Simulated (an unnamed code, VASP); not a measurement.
# WO2: VASP beside the unnamed code, part 2 of 2

Aim: how closely do two programs agree when they are given the same cell, functional and k mesh? The cell is taken from a series of runs on this material, whose earlier steps may have relaxed, scaled, displaced or heated it; both programs get it as it stands.

VASP 6.6.1 and the unnamed code.

So far: Set-up; VASP: zone-centre phonons, LDA.

## Step 3: unnamed code: zone-centre phonons, LDA

Level of this step: the unnamed code beside VASP: Kohn-Sham DFT, plane waves, LDA (unnamed code).

The unnamed code runs on its PAW soft_1 files.

The same cell, functional (in two slightly different forms), mesh and smearing now go to the unnamed code, which takes its cutoff from its data sets.

input.yaml

```yaml
crystal:
  lattice:
    - [2.7974662738, 0.0, 0.0]
    - [-1.3987331369, 2.4226768594, 0.0]
    - [0.0, 0.0, 28.308]
  atoms:
    - { symbol: W, position: [0.0, 0.0, 0.3532570298] }
    - { symbol: O, position: [0.3333333333, 0.6666666667, 0.396176396] }
    - { symbol: O, position: [0.6666666667, 0.3333333333, 0.3103376636] }
  periodic: [true, true, false]
kpoints:
  mp_grid: { grid: [18, 18, 1] }
hamiltonian:
  xc: lda
  pseudopotentials: { kind: paw, paw: { folder: soft_1 }, xc_functional: pbe }
scf:
  occupations: { method: methfessel_paxton, width: 0.2 }
output:
  eigenvalues: true
phonons:
  method: dfpt
```

On the command line:

```sh
$ dft run input.yaml --threads 4 --pin off --max-ram 16384MiB --backend cpu --events-out ev --progress --plain --runs-dir out
```

Numbers of over 12 decimals in the logs are rounded to 6 here.

Output:

```text
Warning: crystal.symmetry: narrowed to the stabiliser of the run's FFT grids — unitary ops 12 → 6. A phonons.method: dfpt run fills in the rows of the dynamical matrix that it does not solve by its symmetry operations, which is exact only for operations that map its FFT grids onto themselves: filled in by any other, the frequencies could depend on the order in which like atoms are typed, or, by more than the grids' own error, on where the crystal sits among the grids' points. Excluded: 6 operations. The run can therefore solve more perturbations, solve them on more k-points, or both, and cost more. [rest of the remark cut]
Engine: dft, x86_64-unknown-linux-gnu
Pseudopotentials: kind: paw
Pseudopotential: W, paw, valence charge 14, recommended cutoff 420 eV (normal), soft_1/W.paw
Pseudopotential: O, paw, valence charge 6, recommended cutoff 420 eV (normal), soft_1/O.paw
Functional definition: SPW92
  exchange = slater_x
  correlation = pw_c
Crystal: 3 atoms, lattice volume = 191.853 Å³
Basis set: ecut = 420 eV, 3779 PW (Γ), exchange–correlation on 40×40×384 points (8 copies of the dense FFT grid, shifted against one another)
Bands: 17, of which v1, the nominal top of the filled ones, is band 13 counted from 1 (12 counted from 0)
Symmetry: 12 space group operations
k-points: 91 of 324 (irreducible under 2 space group operations, time reversal used)
Non-local potential: W, projectors of the file, l = 0: 3, l = 1: 2, l = 2: 2, l = 3: 1
Non-local potential: O, projectors of the file, l = 0: 2, l = 1: 2, l = 2: 1
PAW form: soft (Blöchl's): semilocal exchange-correlation on the pseudo side does not see the compensation charge
PAW frozen core: W, regenerated for the run's functional, and the local potential with it (the file was generated under x = pbe(κ = 0.804, μ = 0.219515), c = pbe(β = 0.066725))
PAW frozen core: O, regenerated for the run's functional, and the local potential with it (the file was generated under x = pbe(κ = 0.804, μ = 0.219515), c = pbe(β = 0.066725))
PAW one-centre angular grid: W, 590 points (default); XC on 64 Gauss nodes
PAW one-centre angular grid: O, 110 points (default); XC on 64 Gauss nodes
Initial density: superposition of atomic densities (neutral atoms: chi_scale 0, normalization atom)
Initial wavefunctions: pseudopotential atomic-orbital guess
Functional: x = slater, c = lda
SCF iter   1: F=—  HF=-11243.204870 eV  |F-HF|=—  |Δ(HF+E_count)|=         —  Δρ=6.86e-2  dr2=9.78e0  ethr=3.10e-3  ⟨swp⟩=11.9  Hψ=13575  notcnv=0
preconditioner: auto → LDOS  [metal: Δε(μ)=0.048 eV  Ē_g=13.492 eV  σ=0.200 eV  W_gap=0.20  n_scr=16 (ndim 8)  ℏωp=11.4 eV  f_vac=0.798  D(μ)=1.75/eV (n_scr^D=10)  β→1.0]
SCF iter   2: F=—  HF=-11241.118796 eV  |F-HF|=—  |Δ(HF+E_count)|=    2.09e0  S|Δr|=    0.00e0  Δρ=2.78e-2  dr2=8.05e-1  ethr=3.10e-3  ⟨swp⟩=5.0  Hψ=5909  notcnv=0
SCF iter   3: F=—  HF=-11240.957485 eV  |F-HF|=—  |Δ(HF+E_count)|=   1.61e-1  S|Δr|=    0.00e0  Δρ=9.17e-3  dr2=1.19e-1  ethr=3.09e-3  ⟨swp⟩=4.0  Hψ=4383  notcnv=0
SCF iter   4: F=—  HF=-11240.933582 eV  |F-HF|=—  |Δ(HF+E_count)|=   2.39e-2  S|Δr|=    0.00e0  Δρ=3.18e-3  dr2=1.48e-2  ethr=4.58e-4  ⟨swp⟩=3.3  Hψ=3243  notcnv=0
SCF iter   5: F=—  HF=-11240.931452 eV  |F-HF|=—  |Δ(HF+E_count)|=   2.13e-3  S|Δr|=    0.00e0  Δρ=4.08e-4  dr2=1.91e-4  ethr=5.68e-5  ⟨swp⟩=3.4  Hψ=3385  notcnv=0
SCF iter   6: F=—  HF=-11240.931504 eV  |F-HF|=—  |Δ(HF+E_count)|=   5.21e-5  S|Δr|=    0.00e0  Δρ=1.02e-4  dr2=1.05e-5  ethr=7.36e-7  ⟨swp⟩=3.7  Hψ=3615  notcnv=0
SCF iter   7: F=—  HF=-11240.931512 eV  |F-HF|=—  |Δ(HF+E_count)|=   8.22e-6  S|Δr|=    0.00e0  Δρ=2.15e-5  dr2=5.46e-7  ethr=4.05e-8  ⟨swp⟩=3.7  Hψ=3921  notcnv=0
SCF iter   8: F=—  HF=-11240.931611 eV  |F-HF|=—  |Δ(HF+E_count)|=   9.92e-5  S|Δr|=    0.00e0  Δρ=7.00e-6  dr2=5.05e-8  ethr=2.10e-9  ⟨swp⟩=3.4  Hψ=3617  notcnv=0
SCF iter   9: F=—  HF=-11240.931611 eV  |F-HF|=—  |Δ(HF+E_count)|=   4.39e-8  S|Δr|=    0.00e0  Δρ=1.34e-6  dr2=1.81e-9  ethr=1.94e-10  ⟨swp⟩=3.8  Hψ=3857  notcnv=0
SCF iter  10: F=—  HF=-11240.931611 eV  |F-HF|=—  |Δ(HF+E_count)|=   5.60e-9  S|Δr|=    0.00e0  Δρ=1.57e-7  dr2=2.72e-11  ethr=6.95e-12  ⟨swp⟩=4.0  Hψ=3942  notcnv=0
SCF iter  11: F=-11240.931611 eV  HF=-11240.931611 eV  |F-HF|=2.00e-11  |Δ(HF+E_count)|=  2.24e-10  S|Δr|=    0.00e0  Δρ=2.43e-8  dr2=6.25e-13  ethr=1.00e-12  ⟨swp⟩=17.1  Hψ=14739  notcnv=0
SCF 1 converged in 11 iterations: F = -11240.931611 eV  dr2 = 6.25e-13
  greatest PAW one-centre occupation: 0.999 electrons in one spin orbital (limit 2), on the W atom at site 0 (counted from 0), in its partial waves of l = 0
DFPT response loops at Γ: preconditioner auto → none (partly filled bands, converged f_vac=0.810); β = 0.50; Broyden in place of MSR1
SCF converged after 11 iterations
Stability not checked: this state was not tested for a lower state beside it, because cold or Methfessel-Paxton smearing, or corrected tetrahedra, fill the levels in a way that the test cannot read (fill_not_monotonic; see scf.lower_state_search)
Free energy (F): -11240.931611 eV
Harris-Foulkes:  -11240.931611 eV  (|F-HF|=2.00e-11)
Internal energy: -11240.931613 eV  (E = F + TS)
E sigma→0 (E₀):  -11240.931612 eV
Entropy (-TS):   0.000001 eV (0.000 meV/atom)
Fermi energy:    -6.463498 eV
--- Per-component energies (eV) ---
  E_band       = -707.975567
  E_kinetic    = 759.899420
  E_local      = -55287.602791  (includes V_loc(G=0)·N_el)
  E_nonlocal   = 89.294652
  E_hartree    = 27198.978137
  E_xc         = -406.495821
  E_vxc        = -412.256711  (∫ρ·V_xc dr)
  E_paw        = -8627.443754  (= ΣΔE_a)
  E_vpaw       = -255.268189  (= ΣTr[D̂ρ^β])
  E_aug_tail   = 0.001762  (compensation charges beyond the density's cutoff)
  E_ewald      = 25031.959689
  E_core_change = 0.477092  (= ΣΔE_core)
  E_smearing   = 0.000001  (= −TS)
  E_closure    = -0.000000  (closes the sum)
  Σ components = -11240.931611   (vs F -11240.931611, Δ=0.00e0)
--- Band table (eV; the first three rows and the last of 91) ---
  k-point 0: bands = [... 9 lower, -10.8494, -9.7250, -9.7250, -6.8072, -6.8072, -6.0220, -2.3186, -1.7491]
  k-point 1: bands = [... 9 lower, -10.7209, -9.9854, -9.8285, -6.8283, -6.6825, -6.0005, -2.1526, -1.8684]
  k-point 2: bands = [... 9 lower, -10.6528, -10.4363, -10.0753, -6.9435, -6.3622, -5.9026, -2.1939, -1.6253]
  k-point 90: bands = [... 9 lower, -12.2940, -11.7060, -10.6620, -6.5875, -5.8953, -3.1785, -1.0674, -0.3227]
--- Phonons (Γ-DFPT): 6 representative perturbations + reference, on 91 of 324 k-points (Σ response iterations 32) ---
  ASR residual: 4.371e-5 → 0.000e0 eV/Å²; symmetrization residual: 6.553e-6 eV/Å²
  The last average, over the group as it would stand without the narrowing to the FFT grids, took up to 1.502e-6 eV/Å² of the zone centre's force constants
  ASR residual per site (eV/Å²): 4.37e-5 1.44e-5 1.41e-5
  Γ frequencies (cm⁻¹): 0.00 0.00 0.00 363.91 363.91 431.04 431.04 617.82 642.06
  non-analytic LO–TO correction: not included (Born effective charges unavailable; polar crystals: no LO–TO splitting at Γ)
```

Run time: 18 s. Hardware: 4 threads of AMD EPYC 9R45 (Zen 5), shared host; peak memory 1.2 GiB.

## Step 4: Side by side

Known differences besides the potentials themselves: the unnamed code cuts the interaction across the vacuum, VASP repeats the sheet without a dipole correction; the data sets hold 26 valence electrons in the unnamed code (on its PAW soft_1 files) and 18 in VASP; the cutoff is 420 eV in the unnamed code and 600 eV in VASP; VASP's log shows a relativistic correction to its local exchange, the unnamed code's none. Total energies have different zeros and are not compared.

Compared:

```csv
quantity,unnamed code,VASP,difference
optical mode 1 to 2 (cm⁻¹),363.9,376.1,-3.24 %
optical mode 3 to 4 (cm⁻¹),431.0,449.7,-4.15 %
optical mode 5 (cm⁻¹),617.8,630.9,-2.07 %
optical mode 6 (cm⁻¹),642.1,654.1,-1.84 %
```

Modes are paired by rising frequency, not by their patterns, so a pair may set unlike modes beside each other; they are those without the splitting of longitudinal modes. Where the cell holds vacuum, a pressure given here is an average over it and none of the material.

## Step 5: What came out

| Item | Value |
| --- | --- |
| r.m.s. difference of the optical zone-centre modes, each program's sorted by frequency (zone-centre phonons, LDA) | 15 cm⁻¹ |
| difference in optical mode 3 to 4 (zone-centre phonons, LDA) | -4.1 % |

In words: The r.m.s. difference of the optical zone-centre modes, each program's sorted by frequency is 15 cm⁻¹ (zone-centre phonons, LDA). The data sets hold unlike numbers of valence electrons (26 in the unnamed code and 18 in VASP), so part of the differences may come from the potentials. Among the rows given in per cent, the largest difference of the zone-centre phonons, LDA pair is in optical mode 3 to 4, -4.1 %. How closely two codes agree says nothing of how well the functional describes the real material.

[Lines on the potential files, build, host, timing and source positions are cut from VASP's logs without a mark.]

[Logs are printed without paths, hosts, clocks, repeated set-up lines and the standing remarks that a program may print on its own settings, such as how far it seeks lower states.]

[Hosts, paths, dates, database ids (printed as entryN), source tags and the programs' standing remarks are cut or masked in the printed files.]

[VASP runs that did not converge can be left out without a line of their own.]
